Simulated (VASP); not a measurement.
# Ag4W4C3 (an interface model) in VASP: relaxation of the atoms with PBE

Aim: the relaxation of the atoms of Ag4W4C3 (an interface model) with PBE.

Everything below comes from runs of VASP 6.6.1. Logs are shortened: lines on timing, memory, paths and dates and some standing lists are left out, and cuts for length are marked.

## (1) Starting point

The cell holds a interface, 11 atoms: a = 2.923 Å, b = 2.923 Å, c = 30.149 Å, α = 90.00°, β = 90.00°, γ = 120.00°.

The cell was built by a generator and needn't be a form met in nature.

## (2) Relaxation of the atoms, PBE

The input, INCAR:

```
  ALGO = Fast
  DIPOL = 0.5 0.5 0.465
  EDIFF = 1E-7
  EDIFFG = -0.02
  ENCUT = 520
  GGA = PE
  IBRION = 2
  IDIPOL = 3
  ISIF = 2
  ISMEAR = 1
  KPAR = 4
  LASPH = True
  LCHARG = False
  LDIPOL = True
  LREAL = False
  LWAVE = False
  NELM = 120
  NSW = 90
  PREC = Accurate
  SIGMA = 0.1
```

The input, KPOINTS:

```
k-points
0
Gamma
  13 13 1
```

The input, POSCAR:

```
Ag4W4C3
1.0
    1.4613884900      2.5311991400      0.0000000000
   -2.9227769700      0.0000000000      0.0000000000
    0.0000000000      0.0000000000     30.1490871400
W C Ag
4 3 4
Selective dynamics
Direct
    0.0000000000      0.0000000000      0.1990110000  F F F
    0.0000000000      0.0000000000      0.2936151000  T T T
    0.0000000000      0.0000000000      0.3882192000  T T T
    0.0000000000      0.0000000000      0.4828232900  T T T
    0.6666670000      0.3333330000      0.2463130500  T T T
    0.6666670000      0.3333330000      0.3409171500  T T T
    0.6666670000      0.3333330000      0.4355212400  T T T
    0.6666670000      0.3333330000      0.5657445400  T T T
    0.3333330000      0.6666670000      0.6441593600  T T T
    0.0000000000      0.0000000000      0.7225741800  T T T
    0.6666670000      0.3333330000      0.8009890000  T T T
```

Potentials or basis: VASP PAW PBE potentials, release 64 (W_sv, C, Ag).

Run with:

```sh
cat potpaw_PBE.64/W_sv/POTCAR potpaw_PBE.64/C/POTCAR potpaw_PBE.64/Ag/POTCAR > POTCAR
mpirun -np 4 vasp_std > vasp.out
```

OUTCAR:

```text
EDIFF = 1E-7
   EDIFFG = -0.02
   ENCUT = 520
   GGA = PE
   IBRION = 2
   ISIF = 2
   ISMEAR = 1
   LASPH = True
   LREAL = False
   NELM = 120
   NSW = 90
   PREC = Accurate

 ion  position               nearest neighbor table
   1  0.000  0.000  0.199-   5 2.21   5 2.21   5 2.21   2 2.85
   2  0.000  0.000  0.294-   5 2.21   6 2.21   5 2.21   6 2.21   5 2.21   6 2.21   1 2.85   3 2.85

   3  0.000  0.000  0.388-   7 2.21   6 2.21   7 2.21   7 2.21   6 2.21   6 2.21   4 2.85   2 2.85

   4  0.000  0.000  0.483-   7 2.21   7 2.21   7 2.21   3 2.85   8 3.02   8 3.02   8 3.02
   5  0.667  0.333  0.246-   1 2.21   2 2.21   1 2.21   2 2.21   1 2.21   2 2.21
   6  0.667  0.333  0.341-   3 2.21   2 2.21   3 2.21   2 2.21   3 2.21   2 2.21
   7  0.667  0.333  0.436-   3 2.21   4 2.21   3 2.21   3 2.21   4 2.21   4 2.21
   8  0.667  0.333  0.566-   9 2.90   9 2.90   9 2.90   4 3.02   4 3.02   4 3.02
   9  0.333  0.667  0.644-   8 2.90  10 2.90   8 2.90  10 2.90  10 2.90   8 2.90
  10  0.000  0.000  0.723-   9 2.90  11 2.90   9 2.90  11 2.90  11 2.90   9 2.90
  11  0.667  0.333  0.801-  10 2.90  10 2.90  10 2.90

  LATTYP: Found a hexagonal cell.
 ALAT       =     2.9227770023
 C/A-ratio  =    10.3152197778

  Lattice vectors:

 A1 = (   1.4613884900,   2.5311991400,   0.0000000000)
 A2 = (  -2.9227769700,   0.0000000000,   0.0000000000)
 A3 = (   0.0000000000,   0.0000000000,  30.1490871400)

Analysis of symmetry for initial positions (statically):
=====================================================================
 Subroutine PRICEL returns:
 Original cell was already a primitive cell.

 Routine SETGRP: Setting up the symmetry group for a
 hexagonal supercell.

 Subroutine GETGRP returns: Found  6 space group operations
 (whereof  6 operations were pure point group operations)
 out of a pool of 24 trial point group operations.

The static configuration has the point symmetry C_3v.

Analysis of symmetry for dynamics (positions and initial velocities):
=====================================================================
 Subroutine PRICEL returns:
 Original cell was already a primitive cell.

 Routine SETGRP: Setting up the symmetry group for a
 hexagonal supercell.

 Subroutine GETGRP returns: Found  6 space group operations
 (whereof  6 operations were pure point group operations)
 out of a pool of 24 trial point group operations.

The dynamic configuration has the point symmetry C_3v.

Analysis of constrained symmetry for selective dynamics:
=====================================================================
 Subroutine PRICEL returns:
 Original cell was already a primitive cell.

 Routine SETGRP: Setting up the symmetry group for a
 hexagonal supercell.

 Subroutine GETGRP returns: Found  6 space group operations
 (whereof  6 operations were pure point group operations)
 out of a pool of 24 trial point group operations.

The constrained configuration has the point symmetry C_3v.

 Subroutine INISYM returns: Found  6 space group operations
 (whereof  6 operations are pure point group operations),
 and found     1 'primitive' translations

----------------------------------------------------------------------------------------

                                     Primitive cell

  volume of cell :     223.0469

  direct lattice vectors                    reciprocal lattice vectors
     1.461388490  2.531199140  0.000000000     0.000000000  0.395069666  0.000000000
    -2.922776970  0.000000000  0.000000000    -0.342140372  0.197534834  0.000000000
     0.000000000  0.000000000 30.149087140     0.000000000  0.000000000  0.033168500

  length of vectors
     2.922777002  2.922776970 30.149087140     0.395069666  0.395069671  0.033168500

  position of ions in fractional coordinates (direct lattice)
[... 77 lines left out ...]
   total plane-waves  NPLWV = 129024
   dimension x,y,z NGX =    24 NGY =   24 NGZ =  224
   dimension x,y,z NGXF=    48 NGYF=   48 NGZF=  448
   ions per type =               4   3   4
   NGX,Y,Z   is equivalent  to a cutoff of  13.65, 13.65, 12.35 a.u.
   NGXF,Y,Z  is equivalent  to a cutoff of  27.30, 27.30, 24.70 a.u.
 SYSTEM =  unknown system
   PREC   = accura    normal or accurate (medium, high low for compatibility)
   ISTART =      0    job   : 0-new  1-cont  2-samecut
   ICHARG =      2    charge: 1-file 2-atom 10-const
   ISPIN  =      1    spin polarized calculation?
   LNONCOLLINEAR =      F non collinear calculations
   LSORBIT =      F    spin-orbit coupling
   LASPH  =      T    aspherical Exc in radial PAW
   ENCUT  =  520.0 eV  38.22 Ry    6.18 a.u.   5.43  5.43 56.06*2*pi/ulx,y,z
   NELM   =    120;   NELMIN=  2; NELMDL= -5     # of ELM steps
   EDIFF  = 0.1E-06   stopping-criterion for ELM
   LREAL  =      F    real-space projection
   EDIFFG = -.2E-01   stopping-criterion for IOM
   NSW    =     90    number of steps for IOM
   IBRION =      2    ionic relax: 0-MD 1-quasi-New 2-CG
   NFREE  =      1    steps in history (QN), initial steepest desc. (CG)
   ISIF   =      2    stress and relaxation
   ISYM   =      2    0-nonsym 1-usesym 2-fastsym
   POTIM  = 0.5000    time-step for ionic-motion
   TEBEG  =    0.0;   TEEND  =   0.0 temperature during run
   PSTRESS=    0.0 pullay stress
   NELECT =     112.0000    total number of electrons
   NUPDOWN=      -1.0000    fix difference up-down
   EMIN   =  10.00;   EMAX   =-10.00  energy-range for DOS
   EFERMI =   0.00;   METHOD = LEGACY
   ISMEAR =     1;   SIGMA  =   0.10  broadening in eV -4-tet -1-fermi 0-gaus
   EFERMI_NEDOS =   21; number of points for ismear=-14 and -15
   IALGO  =     68    algorithm
   IMIX   =      4    mixing-type and parameters
     AMIX     =   0.40;   BMIX     =  1.00
     AMIX_MAG =   1.60;   BMIX_MAG =  1.00
  volume/ion in A,a.u.               =      20.28       136.84
  Fermi-wavevector in a.u.,A,eV,Ry     =   1.301214  2.458938 23.036818  1.693158
  Thomas-Fermi vector in A             =   2.432362
   LORBIT       =      0    0 simple, 1 ext, 2 COOP (PROOUT), +10 PAW based schemes
   GGA     = PE    functional components
   LHFCALC =     F    Hartree Fock is set to
   AEXX    =    0.0000 exact exchange contribution
   IVDW    =     0    specifies the selected vdW correction
   LEPSILON=     F    determine dielectric tensor
   LRPA    =     F    only Hartree local field effects (RPA)
 conjugate gradient relaxation of ions
 non-spin polarized calculation
 RMM-DIIS sequential band-by-band and
 Methfessel and Paxton  Order N= 1 SIGMA  =   0.10
  energy-cutoff  :      520.00
  volume of cell :      223.05
 maximum number of plane-waves:      6137
 NGX is ok and might be reduce to    24
   NGX = 11   NGY = 11   NGZ =113

--------------------------------------- Ionic step        1  -------------------------------------------

 number of electron     112.0000019 magnetization

 Free energy of the ion-electron system (eV)
  ---------------------------------------------------
  ext. energy  EPLUGINS =         0.00000000
  ---------------------------------------------------
  free energy    TOTEN  =       -88.56289464 eV

  energy without entropy =      -88.56608856  energy(sigma->0) =      -88.56395928

------------------------ aborting loop because EDIFF is reached ----------------------------------------

  FORCE on cell =-STRESS in cart. coord.  units (eV):
  Direction    XX          YY          ZZ          XY          YZ          ZX
  --------------------------------------------------------------------------------------
  -------------------------------------------------------------------------------------
  Total       -4.6310841     -4.6310842     -4.2769788     -0.0000000     -0.0000000      0.0000000
  in kB      -33.2657327    -33.2657336    -30.7221441     -0.0000001     -0.0000000      0.0000000
  external PRESSURE =     -32.4178701 kB  Pullay stress =       0.0000000 kB
[... 26 lines left out ...]
  FREE ENERGIE OF THE ION-ELECTRON SYSTEM (eV)
  ---------------------------------------------------
  free  energy   TOTEN  =       -88.5628946371 eV

  energy  without entropy=      -88.5660885591  energy(sigma->0) =      -88.56395928

 dipolmoment           0.000000      0.000000      0.034232 electrons x Angstroem

--------------------------------------- Ionic step        2  -------------------------------------------

 number of electron     112.0000012 magnetization

------------------------ aborting loop because EDIFF is reached ----------------------------------------
[... 79 lines left out ...]
  FREE ENERGIE OF THE ION-ELECTRON SYSTEM (eV)
  ---------------------------------------------------
  free  energy   TOTEN  =       -88.6138790836 eV

  energy  without entropy=      -88.6175422883  energy(sigma->0) =      -88.61510015

[... ionic steps 4 to 33 ...]

--------------------------------------- Ionic step       34  -------------------------------------------

 number of electron     112.0000015 magnetization

------------------------ aborting loop because EDIFF is reached ----------------------------------------
[... 85 lines left out ...]
--------------------------------------- Ionic step       36  -------------------------------------------

 number of electron     112.0000014 magnetization

 dipolmoment           0.000000      0.000000     -0.021544 electrons x Angstroem

 Free energy of the ion-electron system (eV)
  ---------------------------------------------------
  ext. energy  EPLUGINS =         0.00000000
  ---------------------------------------------------
  free energy    TOTEN  =       -88.65934477 eV

  energy without entropy =      -88.66311375  energy(sigma->0) =      -88.66060110

 E-fermi :   5.0545     XC(G=0):  -9.3075

 val. band max:        5.0407673090   @ k =   0.0769   0.0769   0.0000
 cond. band min:       5.1646565146   @ k =   0.3077   0.0769   0.0000
 fundamental gap:      0.1238892056
 Fermi energy:         5.0545189684

 k-point     1 :       0.0000    0.0000    0.0000
  band No.  band energies     occupation
      1     -69.3713      2.00000
      2     -69.3390      2.00000
      3     -69.2499      2.00000
      4     -69.1453      2.00000
      5     -34.0216      2.00000
      6     -33.8033      2.00000
[... 1459 lines left out ...]
     66       9.3099      0.00000
     67       9.7931      0.00000

------------------------ aborting loop because EDIFF is reached ----------------------------------------

 vacuum level on the upper side and lower side of the slab       (xc-potential included)        -0.744        -0.044

  FORCE on cell =-STRESS in cart. coord.  units (eV):
  Direction    XX          YY          ZZ          XY          YZ          ZX
  --------------------------------------------------------------------------------------
  -------------------------------------------------------------------------------------
  Total       -3.6623079     -3.6623080     -0.2094505     -0.0000000     -0.0000000      0.0000000
  in kB      -26.3068759    -26.3068766     -1.5045128     -0.0000001     -0.0000000      0.0000000
  external PRESSURE =     -18.0394218 kB  Pullay stress =       0.0000000 kB
[... 26 lines left out ...]
  FREE ENERGIE OF THE ION-ELECTRON SYSTEM (eV)
  ---------------------------------------------------
  free  energy   TOTEN  =       -88.6593447713 eV

  energy  without entropy=      -88.6631137455  energy(sigma->0) =      -88.66060110

 reached required accuracy - stopping structural energy minimisation

 vacuum level on the upper side and lower side of the slab         8.915         9.624
```

Run time: 43 min. Hardware: 4 MPI ranks of Intel Xeon 6975P-C (Granite Rapids), shared host; peak memory 0.56 GiB.

Results:

```yaml
Free_energy: -88.6593 eV
Energy_gained_by_relaxing: 8.8 meV/atom
Ionic_steps: 36
Band_gap_on_the_k_mesh: none (metal or under the smearing width)
```

The path:
| step | energy change (eV) | largest force (eV/Å) | pressure (GPa) |
| --- | --- | --- | --- |
| 1 | 0.0000 | 1.1275 | -3.24 |
| 2 | -0.0509 | 0.6316 | -2.95 |
| 3 | -0.0510 | 0.6118 | -2.93 |
| 4 | -0.0656 | 0.3834 | -3.05 |
| 5 | -0.0659 | 0.3480 | -3.06 |
| 6 | -0.0724 | 0.2740 | -3.08 |
| 7 | -0.0725 | 0.2609 | -3.09 |
| 8 | -0.0779 | 0.3478 | -2.98 |
| 9 | -0.0802 | 0.4473 | -2.86 |
| 10 | -0.0839 | 0.3940 | -2.76 |
| 11 | -0.0840 | 0.3845 | -2.74 |
| 12 | -0.0864 | 0.3006 | -2.63 |
| 13 | -0.0864 | 0.2846 | -2.61 |
| 14 | -0.0883 | 0.2015 | -2.54 |
| 15 | -0.0884 | 0.1721 | -2.52 |
| 16 | -0.0893 | 0.0871 | -2.44 |
| 17 | -0.0893 | 0.0808 | -2.46 |
| 18 | -0.0899 | 0.0759 | -2.42 |
| 19 | -0.0911 | 0.0635 | -2.31 |
| 20 | -0.0919 | 0.0943 | -2.09 |
| 21 | -0.0922 | 0.0965 | -2.06 |
| 22 | -0.0926 | 0.1027 | -2.01 |
| 23 | -0.0926 | 0.1044 | -2.00 |
| 24 | -0.0931 | 0.0949 | -1.98 |
| 25 | -0.0939 | 0.0928 | -1.93 |
| 26 | -0.0937 | 0.2787 | -1.81 |
| 27 | -0.0942 | 0.1670 | -1.88 |
| 28 | -0.0946 | 0.1327 | -1.87 |
| 29 | -0.0953 | 0.0795 | -1.85 |
| 30 | -0.0953 | 0.0766 | -1.84 |
| 31 | -0.0955 | 0.0661 | -1.84 |
| 32 | -0.0960 | 0.0475 | -1.84 |
| 33 | -0.0959 | 0.1288 | -1.84 |
| 34 | -0.0961 | 0.0817 | -1.84 |
| 35 | -0.0964 | 0.0420 | -1.82 |
| 36 | -0.0965 | 0.0259 | -1.80 |

Final structure:
```yaml
crystal:
  lattice:
    - [1.46139, 2.53120, 0.00000]
    - [-2.92278, 0.00000, 0.00000]
    - [0.00000, 0.00000, 30.14909]
  atoms:
    - { symbol: W, position: [0.00000, 0.00000, 0.19901] }
    - { symbol: W, position: [0.00000, 0.00000, 0.29200] }
    - { symbol: W, position: [0.00000, 0.00000, 0.38655] }
    - { symbol: W, position: [0.00000, 0.00000, 0.47984] }
    - { symbol: C, position: [0.66667, 0.33333, 0.24412] }
    - { symbol: C, position: [0.66667, 0.33333, 0.33935] }
    - { symbol: C, position: [0.66667, 0.33333, 0.43451] }
    - { symbol: Ag, position: [0.66667, 0.33333, 0.55895] }
    - { symbol: Ag, position: [0.33333, 0.66667, 0.63867] }
    - { symbol: Ag, position: [0.00000, 0.00000, 0.71852] }
    - { symbol: Ag, position: [0.66667, 0.33333, 0.79772] }
```

Levels at points of the mesh, in eV from the Fermi level:
```tsv
k point	band 52	band 53	band 54	band 55	band 56	band 57	band 58	band 59	band 60	band 61
(0.00, 0.00, 0.00)	-2.64	-1.98	-1.06	-0.76	-0.76	-0.37	-0.37	-0.14	0.24	0.35
```
